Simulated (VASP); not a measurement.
# TiS4I2 (R3m) in VASP: single point with r2SCAN

Aim: the single point of TiS4I2 with r2SCAN.

Everything below comes from runs of VASP 6.6.1. Logs are shortened: lines on timing, memory, paths and dates and some standing lists are left out, and cuts for length are marked.

**1. The cell of the first run**

The structure is trigonal, space group R3m (No. 160). The conventional cell has a = 4.182 Å, b = 4.182 Å, c = 40.253 Å, α = 90.00°, β = 90.00°, γ = 120.00°. Within 3.3 Å of S (site symmetry 3m) lie 1 Ti at 2.54 Å and 3 I at 2.91 Å. Within 3.4 Å of S (site symmetry 3m) lie 3 I at 2.60 Å. S (site symmetry 3m) has 4 I at 2.62 to 2.89 Å within 3.5 Å. S (site symmetry 3m) has 3 Ti at 2.58 Å within 3.4 Å. Within 3.3 Å of Ti (site symmetry 3m) lie 4 S at 2.54 to 2.58 Å. Within 3.8 Å of I (site symmetry 3m) lie 6 S at 2.89 to 2.91 Å. I (site symmetry 3m) has 4 S at 2.60 to 2.62 Å within 3.4 Å.

**2. Single point, r2SCAN**

POSCAR

```
TiS4I2
1.0
    4.1816584700      0.0000000000      0.0000000000
   -2.0908297400      3.6214250600      0.0000000000
   -2.0908297400      1.2071420200     13.4175090500
S Ti I
4 1 2
Direct
    0.4590000000      0.5410000000      0.3770000000
    0.2940000000      0.7060000000      0.8820000000
    0.8720000000      0.1280000000      0.6160000000
    0.0400000000      0.9600000000      0.1200000000
    0.3960000000      0.6040000000      0.1880000000
    0.1660000000      0.8340000000      0.4980000000
    0.9370000000      0.0630000000      0.8110000000
```

INCAR.step1

```
PREC = Accurate
ENCUT = 520
ISMEAR = -5
SIGMA = 0.1
LREAL = False
LASPH = True
NELM = 100
LMAXMIX = 4
NBANDS = 34
GGA = PE
ALGO = Normal
EDIFF = 1E-4
LWAVE = True
LCHARG = False
```

INCAR.step2

```
PREC = Accurate
ENCUT = 520
EDIFF = 1E-7
ISMEAR = -1
SIGMA = 0.1
LREAL = False
LASPH = True
NELM = 100
ALGO = Normal
ISIF = 2
LWAVE = False
LCHARG = False
LMAXMIX = 4
METAGGA = R2SCAN
LMIXTAU = True
LORBIT = 10
NBANDS = 34
ISTART = 1
```

KPOINTS

```
Automatic mesh
0
Gamma
  5 5 5
```

Potentials or basis: VASP PAW PBE potentials, release 64 (S, Ti_sv, I).

Started as:

```bash
cat potpaw_PBE.64/S/POTCAR potpaw_PBE.64/Ti_sv/POTCAR potpaw_PBE.64/I/POTCAR > POTCAR
cp INCAR.step1 INCAR
mpirun -np 1 vasp_std > vasp.out
cp INCAR.step2 INCAR
mpirun -np 1 vasp_std > vasp.out
```

OUTCAR:

```text
PREC = Accurate
   ENCUT = 520
   EDIFF = 1E-7
   ISMEAR = -1
   LREAL = False
   LASPH = True
   NELM = 100
   ISIF = 2
   METAGGA = R2SCAN
   LORBIT = 10
   ISTART = 1

 ion  position               nearest neighbor table
   1  0.459  0.541  0.377-   5 2.54   6 2.91   6 2.91   6 2.91
   2  0.294  0.706  0.882-   7 2.60   7 2.60   7 2.60
   3  0.872  0.128  0.616-   7 2.62   6 2.89   6 2.89   6 2.89
   4  0.040  0.960  0.120-   5 2.58   5 2.58   5 2.58
   5  0.396  0.604  0.188-   1 2.54   4 2.58   4 2.58   4 2.58
   6  0.166  0.834  0.498-   3 2.89   3 2.89   3 2.89   1 2.91   1 2.91   1 2.91
   7  0.937  0.063  0.811-   2 2.60   2 2.60   2 2.60   3 2.62

  LATTYP: Found a trigonal (rhomboedric) cell.
 ALAT       =    13.6329860986
 COS(alpha) =     0.9529580130

  Lattice vectors:

 A1 = (  -2.0908297400,   1.2071420200,  13.4175090500)
 A2 = (   0.0000000000,  -2.4142830400,  13.4175090500)
 A3 = (   2.0908287300,   1.2071420200,  13.4175090500)

Analysis of symmetry for initial positions (statically):
=====================================================================
 Subroutine PRICEL returns:
 Original cell was already a primitive cell.

 Routine SETGRP: Setting up the symmetry group for a
 trigonal (rhombohedral) supercell.

 Subroutine GETGRP returns: Found  6 space group operations
 (whereof  6 operations were pure point group operations)
 out of a pool of 12 trial point group operations.

The static configuration has the point symmetry C_3v.

Analysis of symmetry for dynamics (positions and initial velocities):
=====================================================================
 Subroutine PRICEL returns:
 Original cell was already a primitive cell.

 Routine SETGRP: Setting up the symmetry group for a
 trigonal (rhombohedral) supercell.

 Subroutine GETGRP returns: Found  6 space group operations
 (whereof  6 operations were pure point group operations)
 out of a pool of 12 trial point group operations.

The dynamic configuration has the point symmetry C_3v.

 Subroutine INISYM returns: Found  6 space group operations
 (whereof  6 operations are pure point group operations),
 and found     1 'primitive' translations

----------------------------------------------------------------------------------------

                                     Primitive cell

  volume of cell :     203.1889

  direct lattice vectors                    reciprocal lattice vectors
     4.181658470  0.000000000  0.000000000     0.239139568  0.138067228  0.024843163
    -2.090829740  3.621425060  0.000000000     0.000000000  0.276134390 -0.024843168
    -2.090829740  1.207142020 13.417509050     0.000000000  0.000000000  0.074529482

  length of vectors
     4.181658470  4.181660970 13.632986099     0.277249843  0.277249679  0.074529482

  position of ions in fractional coordinates (direct lattice)
     0.459000000  0.541000000  0.377000000
     0.294000000  0.706000000  0.882000000
     0.872000000  0.128000000  0.616000000
     0.040000000  0.960000000  0.120000000
     0.396000000  0.604000000  0.188000000
     0.166000000  0.834000000  0.498000000
     0.937000000  0.063000000  0.811000000

  ion indices of the primitive-cell ions
   primitive index   ion index
                 1           1
                 2           2
                 3           3
                 4           4
                 5           5
                 6           6
                 7           7

----------------------------------------------------------------------------------------

 KPOINTS: Automatic mesh

Automatic generation of k-mesh.
 Grid dimensions read from file:
 generate k-points for:    5    5    5

 Generating k-lattice:

  Cartesian coordinates                     Fractional coordinates (reciprocal lattice)
     0.047827914  0.027613446  0.004968633     0.200000000 -0.000000000 -0.000000000
     0.000000000  0.055226878 -0.004968634     0.000000000  0.200000000 -0.000000000
     0.000000000  0.000000000  0.014905896     0.000000000  0.000000000  0.200000000

  Length of vectors
     0.055449969  0.055449936  0.014905896

  Shift w.r.t. Gamma in fractional coordinates (k-lattice)
     0.000000000  0.000000000  0.000000000

 Subroutine IBZKPT returns following result:
 ===========================================

 Found     19 irreducible k-points:

 Following reciprocal coordinates:
            Coordinates               Weight
  0.000000  0.000000  0.000000      1.000000
  0.200000  0.000000 -0.000000      6.000000
  0.400000  0.000000 -0.000000      6.000000
  0.200000  0.200000 -0.000000      6.000000
  0.400000  0.200000 -0.000000     12.000000
 -0.400000  0.200000  0.000000     12.000000
[... 11 lines left out ...]
  0.000000  0.000000  0.400000      2.000000
  0.200000  0.000000  0.400000      6.000000
   k-points           NKPTS =     19   k-points in BZ     NKDIM =     19   number of bands    NBANDS=     34
   number of dos      NEDOS =    301   number of ions     NIONS =      7
   total plane-waves  NPLWV = 110592
   dimension x,y,z NGX =    32 NGY =   32 NGZ =  108
   dimension x,y,z NGXF=    64 NGYF=   64 NGZF=  216
   ions per type =               4   1   2
   NGX,Y,Z   is equivalent  to a cutoff of  12.72, 12.72, 13.17 a.u.
   NGXF,Y,Z  is equivalent  to a cutoff of  25.44, 25.44, 26.34 a.u.
 SYSTEM =  unknown system
   PREC   = accura    normal or accurate (medium, high low for compatibility)
   ISTART =      1    job   : 0-new  1-cont  2-samecut
   ICHARG =      0    charge: 1-file 2-atom 10-const
   ISPIN  =      1    spin polarized calculation?
   LNONCOLLINEAR =      F non collinear calculations
   LSORBIT =      F    spin-orbit coupling
   LASPH  =      T    aspherical Exc in radial PAW
   ENCUT  =  520.0 eV  38.22 Ry    6.18 a.u.   7.78  7.78 25.35*2*pi/ulx,y,z
   NELM   =    100;   NELMIN=  2; NELMDL=  0     # of ELM steps
   EDIFF  = 0.1E-06   stopping-criterion for ELM
   LREAL  =      F    real-space projection
   EDIFFG = 0.1E-05   stopping-criterion for IOM
   NSW    =      0    number of steps for IOM
   IBRION =     -1    ionic relax: 0-MD 1-quasi-New 2-CG
   NFREE  =      0    steps in history (QN), initial steepest desc. (CG)
   ISIF   =      2    stress and relaxation
   ISYM   =      2    0-nonsym 1-usesym 2-fastsym
   POTIM  = 0.5000    time-step for ionic-motion
   TEBEG  =    0.0;   TEEND  =   0.0 temperature during run
   PSTRESS=    0.0 pullay stress
   NELECT =      50.0000    total number of electrons
   NUPDOWN=      -1.0000    fix difference up-down
   EMIN   =  10.00;   EMAX   =-10.00  energy-range for DOS
   EFERMI =   0.00;   METHOD = LEGACY
   ISMEAR =    -1;   SIGMA  =   0.10  broadening in eV -4-tet -1-fermi 0-gaus
   EFERMI_NEDOS =   21; number of points for ismear=-14 and -15
   IALGO  =     38    algorithm
   IMIX   =      4    mixing-type and parameters
     AMIX     =   0.40;   BMIX     =  1.00
     AMIX_MAG =   1.60;   BMIX_MAG =  1.00
  volume/ion in A,a.u.               =      29.03       195.88
  Fermi-wavevector in a.u.,A,eV,Ry     =   1.025884  1.938639 14.319283  1.052438
  Thomas-Fermi vector in A             =   2.159748
   LORBIT       =     10    0 simple, 1 ext, 2 COOP (PROOUT), +10 PAW based schemes
   METAGGA = R2SCAN    functional components
   LHFCALC =     F    Hartree Fock is set to
   AEXX    =    0.0000 exact exchange contribution
   IVDW    =     0    specifies the selected vdW correction
   LEPSILON=     F    determine dielectric tensor
   LRPA    =     F    only Hartree local field effects (RPA)
 non-spin polarized calculation
  energy-cutoff  :      520.00
  volume of cell :      203.19
 maximum number of plane-waves:      5527
   NGX = 15   NGY = 15   NGZ = 51

 number of electron      50.0000002 magnetization

 Free energy of the ion-electron system (eV)
  ---------------------------------------------------
  ext. energy  EPLUGINS =         0.00000000
  ---------------------------------------------------
  free energy    TOTEN  =       -90.92432375 eV

  energy without entropy =      -90.64845274  energy(sigma->0) =      -90.78638824

 E-fermi :   3.8643     XC(G=0):  -9.0461

 val. band max:        3.8247862634   @ k =   0.2000   0.0000   0.4000
 cond. band min:       3.8809580628   @ k =   0.4000  -0.4000   0.2000
 fundamental gap:      0.0561717993
 Fermi energy:         3.8643075051

 k-point     1 :       0.0000    0.0000    0.0000
  band No.  band energies     occupation
      1     -56.7560      2.00000
      2     -31.9554      2.00000
      3     -31.9552      2.00000
      4     -31.8544      2.00000
      5     -12.9948      2.00000
      6     -11.7621      2.00000
[... 26 lines left out ...]
     33       5.9262      0.00000
     34       6.9799      0.00000

 k-point     2 :       0.2000    0.0000   -0.0000
  band No.  band energies     occupation
      1     -56.7558      2.00000
      2     -31.9597      2.00000
      3     -31.9563      2.00000
      4     -31.8539      2.00000
      5     -12.6821      2.00000
      6     -11.4563      2.00000
[... 26 lines left out ...]
     33       5.7481      0.00000
     34       7.8417      0.00000
[... 590 lines left out ...]
     33       5.9242      0.00000
     34       6.9685      0.00000

 k-point    19 :       0.2000    0.0000    0.4000
  band No.  band energies     occupation
      1     -56.7558      2.00000
      2     -31.9597      2.00000
      3     -31.9563      2.00000
      4     -31.8539      2.00000
      5     -12.6820      2.00000
      6     -11.4572      2.00000
[... 26 lines left out ...]
     33       5.7484      0.00000
     34       7.8207      0.00000

------------------------ aborting loop because EDIFF is reached ----------------------------------------

  FORCE on cell =-STRESS in cart. coord.  units (eV):
  Direction    XX          YY          ZZ          XY          YZ          ZX
  --------------------------------------------------------------------------------------
  -------------------------------------------------------------------------------------
  Total        1.0082965      1.0082979     -5.5207455     -0.0000001     -0.0000001      0.0000001
  in kB        7.9505811      7.9505925    -43.5319726     -0.0000011     -0.0000011      0.0000011
  external PRESSURE =      -9.2102664 kB  Pullay stress =       0.0000000 kB

 VOLUME and BASIS-vectors are now :
 -----------------------------------------------------------------------------
  energy-cutoff  :      520.00
  volume of cell :      203.19
      direct lattice vectors                 reciprocal lattice vectors
     4.181658470  0.000000000  0.000000000     0.239139568  0.138067228  0.024843163
    -2.090829740  3.621425060  0.000000000     0.000000000  0.276134390 -0.024843168
    -2.090829740  1.207142020 13.417509050     0.000000000  0.000000000  0.074529482

 POSITION                                       TOTAL-FORCE (eV/Angst)
 -----------------------------------------------------------------------------------
     -0.00000      2.41428      5.05840         0.000000     -0.000000     -3.046281
     -2.09083      3.62143     11.83424        -0.000000      0.000000      0.469093
      2.09083      1.20714      8.26519        -0.000000      0.000000      1.003717
     -2.09083      3.62143      1.61010        -0.000000      0.000000      1.475572
     -0.00000      2.41428      2.52249        -0.000000      0.000000      1.045635
     -2.09083      3.62143      6.68192         0.000000     -0.000000     -0.504938
      2.09083      1.20714     10.88160         0.000000     -0.000000     -0.442797
 -----------------------------------------------------------------------------------
    total drift:                               -0.000003     -0.000019      0.002659

  FREE ENERGIE OF THE ION-ELECTRON SYSTEM (eV)
  ---------------------------------------------------
  free  energy   TOTEN  =       -90.9243237465 eV

  energy  without entropy=      -90.6484527417  energy(sigma->0) =      -90.78638824

 total charge

# of ion       s       p       d       tot
------------------------------------------
    1        1.376   2.237   0.000   3.612
    2        1.410   2.224   0.000   3.634
    3        1.414   2.160   0.000   3.574
    4        1.321   2.374   0.000   3.694
    5        2.140   6.054   1.731   9.925
    6        1.594   2.498   0.067   4.160
    7        1.607   2.461   0.120   4.189
--------------------------------------------------
tot         10.861  20.008   1.918  32.788
```

It took 8.2 min on 1 thread of Intel Xeon Platinum 8488C (Sapphire Rapids), shared host; peak memory 0.44 GiB.

Results:

| Quantity | Value |
| --- | --- |
| Free energy | -90.9243 eV |
| Pressure | -0.9 GPa |
| Largest force | 3.046 eV/Å |
| Band gap on the k mesh | zero (bands 25 and 26 overlap by 0.27 eV) |
| Valence electrons inside the program's atomic spheres | S 3.61, 3.63, 3.57, 3.69; Ti 9.93; I 4.16, 4.19 |

Forces on the atoms (eV/Å):
```
S    0.000  0.000 -3.046
S    0.000  0.000  0.469
S    0.000  0.000  1.004
S    0.000  0.000  1.476
Ti   0.000  0.000  1.046
I    0.000  0.000 -0.505
I    0.000  0.000 -0.443
```

Stress tensor (GPa, compression positive):
```
 0.80  0.00  0.00
 0.00  0.80  0.00
 0.00  0.00 -4.35
```

Levels at points of the mesh, in eV from the Fermi level:
```csv
k point,band 21,band 22,band 23,band 24,band 25,band 26,band 27,band 28,band 29,band 30
"(0.00, 0.00, 0.00)",-2.20,-2.20,-1.51,-0.90,-0.90,-0.24,-0.24,0.32,0.56,0.56
```

Caveat: the stress differs along the axes, from -4 to 1 GPa; the PAW data sets were made with another functional, which shifts forces and pressure a little; spin-orbit coupling is left out, which moves the levels of the heavy elements; semilocal functionals often make such compounds metallic where correlation or magnetic order opens a gap, which also shifts bond lengths.

The gap in the log of VASP goes by the Fermi energy; the results here count the filled bands.